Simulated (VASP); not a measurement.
# ZrRe (Fm-3m) in VASP: a series of runs

Runs on ZrRe. Level: PBE. Tasks: single point, relaxation of cell and atoms.

Everything below comes from runs of VASP 6.6.1. Logs are shortened: lines on timing, memory, paths and dates and some standing lists are left out, and cuts for length are marked.

## (1) The cell of the first run

It takes space group Fm-3m (No. 225, cubic). Conventional cell: a = 5.478 Å, b = 5.478 Å, c = 5.478 Å, α = 90.00°, β = 90.00°, γ = 90.00°. Within 3.6 Å of Zr (site symmetry m-3m) lie 6 Re at 2.74 Å. Within 3.6 Å of Re (site symmetry m-3m) lie 6 Zr at 2.74 Å.

## (2) Single point, PBE

INCAR

```
SYSTEM = ZrRe
ALGO = Normal
EDIFF = 1E-7
ENCUT = 520
GGA = PE
ISIF = 2
ISMEAR = 0
LASPH = .TRUE.
LCHARG = .FALSE.
LREAL = .FALSE.
LWAVE = .FALSE.
NBANDS = 16
NELM = 100
PREC = Accurate
SIGMA = 0.1
```

KPOINTS

```
k-points
0
G
  18 18 18
  0 0 0
```

POSCAR

```
ZrRe
1.0
    0.0000000000      2.7390065269      2.7390065269
    2.7390065269      0.0000000000      2.7390065269
    2.7390065269      2.7390065269      0.0000000000
Zr Re
1 1
Direct
    0.5000000000      0.5000000000      0.5000000000
    0.0000000000      0.0000000000      0.0000000000
```

Potentials or basis: VASP PAW PBE potentials, release 64 (Zr_sv, Re).

Run with:

```console
$ cat potpaw_PBE.64/Zr_sv/POTCAR potpaw_PBE.64/Re/POTCAR > POTCAR
$ mpirun -np 1 vasp_std > vasp.out
```

OUTCAR:

```text
SYSTEM = ZrRe
   EDIFF = 1E-7
   ENCUT = 520
   GGA = PE
   ISIF = 2
   ISMEAR = 0
   LASPH = .TRUE.
   LREAL = .FALSE.
   NELM = 100
   PREC = Accurate

 ion  position               nearest neighbor table
   1  0.500  0.500  0.500-   2 2.74   2 2.74   2 2.74   2 2.74   2 2.74   2 2.74
   2  0.000  0.000  0.000-   1 2.74   1 2.74   1 2.74   1 2.74   1 2.74   1 2.74

  LATTYP: Found a face centered cubic cell.
 ALAT       =     5.4780130538

  Lattice vectors:

 A1 = (   0.0000000000,   2.7390065269,   2.7390065269)
 A2 = (   2.7390065269,   0.0000000000,   2.7390065269)
 A3 = (   2.7390065269,   2.7390065269,   0.0000000000)

Analysis of symmetry for initial positions (statically):
=====================================================================
 Subroutine PRICEL returns:
 Original cell was already a primitive cell.

 Routine SETGRP: Setting up the symmetry group for a
 face centered cubic supercell.

 Subroutine GETGRP returns: Found 48 space group operations
 (whereof 48 operations were pure point group operations)
 out of a pool of 48 trial point group operations.

The static configuration has the point symmetry O_h .

Analysis of symmetry for dynamics (positions and initial velocities):
=====================================================================
 Subroutine PRICEL returns:
 Original cell was already a primitive cell.

 Routine SETGRP: Setting up the symmetry group for a
 face centered cubic supercell.

 Subroutine GETGRP returns: Found 48 space group operations
 (whereof 48 operations were pure point group operations)
 out of a pool of 48 trial point group operations.

The dynamic configuration has the point symmetry O_h .

 Subroutine INISYM returns: Found 48 space group operations
 (whereof 48 operations are pure point group operations),
 and found     1 'primitive' translations

----------------------------------------------------------------------------------------

                                     Primitive cell

  volume of cell :      41.0969

  direct lattice vectors                    reciprocal lattice vectors
     0.000000000  2.739006527  2.739006527    -0.182547940  0.182547940  0.182547940
     2.739006527  0.000000000  2.739006527     0.182547940 -0.182547940  0.182547940
     2.739006527  2.739006527  0.000000000     0.182547940  0.182547940 -0.182547940

  length of vectors
     3.873540178  3.873540178  3.873540178     0.316182307  0.316182307  0.316182307

  position of ions in fractional coordinates (direct lattice)
     0.500000000  0.500000000  0.500000000
     0.000000000  0.000000000  0.000000000

  ion indices of the primitive-cell ions
   primitive index   ion index
                 1           1
                 2           2

----------------------------------------------------------------------------------------

 KPOINTS: k-points

Automatic generation of k-mesh.
 Grid dimensions read from file:
 generate k-points for:   18   18   18

 Generating k-lattice:

  Cartesian coordinates                     Fractional coordinates (reciprocal lattice)
    -0.010141552  0.010141552  0.010141552     0.055555556  0.000000000  0.000000000
     0.010141552 -0.010141552  0.010141552     0.000000000  0.055555556  0.000000000
     0.010141552  0.010141552 -0.010141552     0.000000000  0.000000000  0.055555556

  Length of vectors
     0.017565684  0.017565684  0.017565684

  Shift w.r.t. Gamma in fractional coordinates (k-lattice)
     0.000000000  0.000000000  0.000000000

 Subroutine IBZKPT returns following result:
 ===========================================

 Found    195 irreducible k-points:

 Following reciprocal coordinates:
            Coordinates               Weight
  0.000000  0.000000  0.000000      1.000000
  0.055556  0.000000  0.000000      8.000000
  0.111111  0.000000  0.000000      8.000000
  0.166667  0.000000  0.000000      8.000000
  0.222222  0.000000  0.000000      8.000000
  0.277778  0.000000  0.000000      8.000000
[... 16 lines left out ...]
 -0.277778  0.055556  0.000000     24.000000
 -0.222222  0.055556  0.000000     24.000000
 [... further k-points ...]
   k-points           NKPTS =    195   k-points in BZ     NKDIM =    195   number of bands    NBANDS=     16
   number of dos      NEDOS =    301   number of ions     NIONS =      2
   total plane-waves  NPLWV =  27000
   dimension x,y,z NGX =    30 NGY =   30 NGZ =   30
   dimension x,y,z NGXF=    60 NGYF=   60 NGZF=   60
   ions per type =               1   1
   NGX,Y,Z   is equivalent  to a cutoff of  12.88, 12.88, 12.88 a.u.
   NGXF,Y,Z  is equivalent  to a cutoff of  25.75, 25.75, 25.75 a.u.
 SYSTEM =  ZrRe
   PREC   = accura    normal or accurate (medium, high low for compatibility)
   ISTART =      0    job   : 0-new  1-cont  2-samecut
   ICHARG =      2    charge: 1-file 2-atom 10-const
   ISPIN  =      1    spin polarized calculation?
   LNONCOLLINEAR =      F non collinear calculations
   LSORBIT =      F    spin-orbit coupling
   LASPH  =      T    aspherical Exc in radial PAW
   ENCUT  =  520.0 eV  38.22 Ry    6.18 a.u.   7.20  7.20  7.20*2*pi/ulx,y,z
   NELM   =    100;   NELMIN=  2; NELMDL= -5     # of ELM steps
   EDIFF  = 0.1E-06   stopping-criterion for ELM
   LREAL  =      F    real-space projection
   EDIFFG = 0.1E-05   stopping-criterion for IOM
   NSW    =      0    number of steps for IOM
   IBRION =     -1    ionic relax: 0-MD 1-quasi-New 2-CG
   NFREE  =      0    steps in history (QN), initial steepest desc. (CG)
   ISIF   =      2    stress and relaxation
   ISYM   =      2    0-nonsym 1-usesym 2-fastsym
   POTIM  = 0.5000    time-step for ionic-motion
   TEBEG  =    0.0;   TEEND  =   0.0 temperature during run
   PSTRESS=    0.0 pullay stress
   NELECT =      19.0000    total number of electrons
   NUPDOWN=      -1.0000    fix difference up-down
   EMIN   =  10.00;   EMAX   =-10.00  energy-range for DOS
   EFERMI =   0.00;   METHOD = LEGACY
   ISMEAR =     0;   SIGMA  =   0.10  broadening in eV -4-tet -1-fermi 0-gaus
   EFERMI_NEDOS =   21; number of points for ismear=-14 and -15
   IALGO  =     38    algorithm
   IMIX   =      4    mixing-type and parameters
     AMIX     =   0.40;   BMIX     =  1.00
     AMIX_MAG =   1.60;   BMIX_MAG =  1.00
  volume/ion in A,a.u.               =      20.55       138.67
  Fermi-wavevector in a.u.,A,eV,Ry     =   1.265872  2.392150 21.802394  1.602431
  Thomas-Fermi vector in A             =   2.399102
   LORBIT       =      0    0 simple, 1 ext, 2 COOP (PROOUT), +10 PAW based schemes
   GGA     = PE    functional components
   LHFCALC =     F    Hartree Fock is set to
   AEXX    =    0.0000 exact exchange contribution
   IVDW    =     0    specifies the selected vdW correction
   LEPSILON=     F    determine dielectric tensor
   LRPA    =     F    only Hartree local field effects (RPA)
 non-spin polarized calculation
 Gauss-broadening in eV      SIGMA  =   0.10
  energy-cutoff  :      520.00
  volume of cell :       41.10
 maximum number of plane-waves:      1125
 NGX is ok and might be reduce to    30
   NGX = 15   NGY = 15   NGZ = 15

 number of electron      19.0000000 magnetization

 Free energy of the ion-electron system (eV)
  ---------------------------------------------------
  ext. energy  EPLUGINS =         0.00000000
  ---------------------------------------------------
  free energy    TOTEN  =       -19.21510466 eV

  energy without entropy =      -19.20303370  energy(sigma->0) =      -19.20906918

 E-fermi :   7.0553     XC(G=0): -11.6611

 val. band max:        7.0518899324   @ k =  -0.3333   0.3333   0.0556
 cond. band min:       7.0561588881   @ k =   0.5000   0.1111   0.0556
 fundamental gap:      0.0042689557
 Fermi energy:         7.0553451938

 k-point     1 :       0.0000    0.0000    0.0000
  band No.  band energies     occupation
      1     -41.0059      2.00000
      2     -19.0248      2.00000
      3     -19.0248      2.00000
      4     -19.0248      2.00000
      5       0.6778      2.00000
      6       4.1546      2.00000
[... 8 lines left out ...]
     15      14.8374      0.00000
     16      14.8374      0.00000

 k-point     2 :       0.0556    0.0000    0.0000
  band No.  band energies     occupation
      1     -41.0053      2.00000
      2     -19.0310      2.00000
      3     -19.0268      2.00000
      4     -19.0268      2.00000
      5       0.7465      2.00000
      6       4.1977      2.00000
[... 8 lines left out ...]
     15      14.5325      0.00000
     16      14.9051      0.00000

 k-point     3 :       0.1111    0.0000    0.0000
  band No.  band energies     occupation
      1     -41.0036      2.00000
      2     -19.0487      2.00000
      3     -19.0325      2.00000
      4     -19.0325      2.00000
      5       0.9501      2.00000
      6       4.3264      2.00000
[... 8 lines left out ...]
     15      13.8459      0.00000
     16      15.2740      0.00000

 k-point     4 :       0.1667    0.0000    0.0000
  band No.  band energies     occupation
      1     -41.0011      2.00000
      2     -19.0756      2.00000
      3     -19.0413      2.00000
      4     -19.0413      2.00000
      5       1.2810      2.00000
      6       4.4760      2.00000
[... 8 lines left out ...]
     15      13.0532      0.00000
     16      15.8305      0.00000

 k-point     5 :       0.2222    0.0000    0.0000
  band No.  band energies     occupation
      1     -40.9979      2.00000
      2     -19.1084      2.00000
      3     -19.0520      2.00000
      4     -19.0520      2.00000
      5       1.7259      2.00000
      6       4.4940      2.00000
[... 8 lines left out ...]
     15      12.2981      0.00000
     16      15.0646      0.00000

 k-point     6 :       0.2778    0.0000    0.0000
  band No.  band energies     occupation
      1     -40.9945      2.00000
      2     -19.1430      2.00000
      3     -19.0633      2.00000
      4     -19.0633      2.00000
      5       2.2628      2.00000
      6       4.5351      2.00000
[... 8 lines left out ...]
     15      11.6501      0.00000
     16      14.0301      0.00000

 k-point     7 :       0.3333    0.0000    0.0000
  band No.  band energies     occupation
      1     -40.9914      2.00000
      2     -19.1752      2.00000
      3     -19.0739      2.00000
      4     -19.0739      2.00000
      5       2.8555      2.00000
      6       4.5988      2.00000
[... 8 lines left out ...]
     15      11.0996      0.00000
     16      13.0813      0.00000

 k-point     8 :       0.3889    0.0000    0.0000
  band No.  band energies     occupation
      1     -40.9888      2.00000
      2     -19.2013      2.00000
      3     -19.0825      2.00000
      4     -19.0825      2.00000
      5       3.4402      2.00000
      6       4.6763      2.00000
[... 8 lines left out ...]
     15      10.6369      0.00000
     16      12.3101      0.00000

 k-point     9 :       0.4444    0.0000    0.0000
  band No.  band energies     occupation
      1     -40.9871      2.00000
      2     -19.2182      2.00000
      3     -19.0882      2.00000
      4     -19.0882      2.00000
      5       3.9010      2.00000
      6       4.7522      2.00000
[... 8 lines left out ...]
     15      10.3065      0.00000
     16      11.8037      0.00000
[... 172 lines left out ...]
 k-point    19 :       0.5000    0.0556    0.0000
  band No.  band energies     occupation
      1     -40.9866      2.00000
      2     -19.2205      2.00000
      3     -19.0914      2.00000
      4     -19.0898      2.00000
      5       4.0702      2.00000
      6       4.7693      2.00000
[... 8 lines left out ...]
     15      10.2873      0.00000
     16      11.6968      0.00000

 k-point    20 :      -0.4444    0.0556    0.0000
  band No.  band energies     occupation
      1     -40.9868      2.00000
      2     -19.2187      2.00000
      3     -19.0900      2.00000
      4     -19.0899      2.00000
      5       4.0079      2.00000
      6       4.7609      2.00000
[... 8 lines left out ...]
     15      10.3446      0.00000
     16      11.7735      0.00000

 k-point    21 :      -0.3889    0.0556    0.0000
  band No.  band energies     occupation
      1     -40.9881      2.00000
      2     -19.2061      2.00000
      3     -19.0864      2.00000
      4     -19.0846      2.00000
      5       3.6269      2.00000
      6       4.6829      2.00000
[... 8 lines left out ...]
     15      10.6033      0.00000
     16      12.2254      0.00000

 k-point    22 :      -0.3333    0.0556    0.0000
  band No.  band energies     occupation
      1     -40.9904      2.00000
      2     -19.1841      2.00000
      3     -19.0795      2.00000
      4     -19.0760      2.00000
      5       3.0749      2.00000
      6       4.5931      2.00000
[... 8 lines left out ...]
     15      11.0421      0.00000
     16      12.9708      0.00000

 k-point    23 :      -0.2778    0.0556    0.0000
  band No.  band energies     occupation
      1     -40.9933      2.00000
      2     -19.1552      2.00000
      3     -19.0700      2.00000
      4     -19.0653      2.00000
      5       2.4861      2.00000
      6       4.5144      2.00000
[... 8 lines left out ...]
     15      11.6226      0.00000
     16      13.9120      0.00000

 k-point    24 :      -0.2222    0.0556    0.0000
  band No.  band energies     occupation
      1     -40.9965      2.00000
      2     -19.1227      2.00000
      3     -19.0591      2.00000
      4     -19.0538      2.00000
      5       1.9360      2.00000
      6       4.4590      2.00000
[... 8 lines left out ...]
     15      12.3075      0.00000
     16      14.9581      0.00000

 [... further k-points ...]

------------------------ aborting loop because EDIFF is reached ----------------------------------------

  FORCE on cell =-STRESS in cart. coord.  units (eV):
  Direction    XX          YY          ZZ          XY          YZ          ZX
  --------------------------------------------------------------------------------------
  -------------------------------------------------------------------------------------
  Total        0.0033323      0.0033323      0.0033323      0.0000000      0.0000000     -0.0000000
  in kB        0.1299110      0.1299110      0.1299110      0.0000000      0.0000000     -0.0000000
  external PRESSURE =       0.1299110 kB  Pullay stress =       0.0000000 kB

 VOLUME and BASIS-vectors are now :
 -----------------------------------------------------------------------------
  energy-cutoff  :      520.00
  volume of cell :       41.10
      direct lattice vectors                 reciprocal lattice vectors
     0.000000000  2.739006527  2.739006527    -0.182547940  0.182547940  0.182547940
     2.739006527  0.000000000  2.739006527     0.182547940 -0.182547940  0.182547940
     2.739006527  2.739006527  0.000000000     0.182547940  0.182547940 -0.182547940

 POSITION                                       TOTAL-FORCE (eV/Angst)
 -----------------------------------------------------------------------------------
      2.73901      2.73901      2.73901        -0.000000     -0.000000     -0.000000
      0.00000      0.00000      0.00000         0.000000      0.000000      0.000000
 -----------------------------------------------------------------------------------
    total drift:                                0.000000     -0.000000      0.000000

  FREE ENERGIE OF THE ION-ELECTRON SYSTEM (eV)
  ---------------------------------------------------
  free  energy   TOTEN  =       -19.2151046631 eV

  energy  without entropy=      -19.2030337038  energy(sigma->0) =      -19.20906918
```

Run time: 2.4 min. Hardware: 1 thread of Intel Xeon Platinum 8488C (Sapphire Rapids), shared host; peak memory 0.27 GiB.

What came out:

```
Free energy            : -19.2151 eV
Pressure               : 0.0 GPa
Band gap on the k mesh : zero (an odd number of electrons rules out a gap without spin polarisation)
```

Levels at points of the mesh, in eV from the Fermi level:
| k point | band 8 | band 9 | band 10 | band 11 | band 12 | band 13 |
| --- | --- | --- | --- | --- | --- | --- |
| (0.00, 0.00, 0.00) | -2.57 | -2.57 | -2.57 | 5.28 | 5.28 | 5.28 |
| (0.50, 0.00, 0.00) | -0.74 | 0.40 | 0.40 | 0.71 | 0.71 | 1.10 |
| (0.50, 0.50, 0.00) | -1.53 | 0.44 | 0.72 | 0.72 | 3.78 | 3.78 |

Caveat: spin-orbit coupling is left out, which moves the levels of the heavy elements.

[end of part 1 of 2]
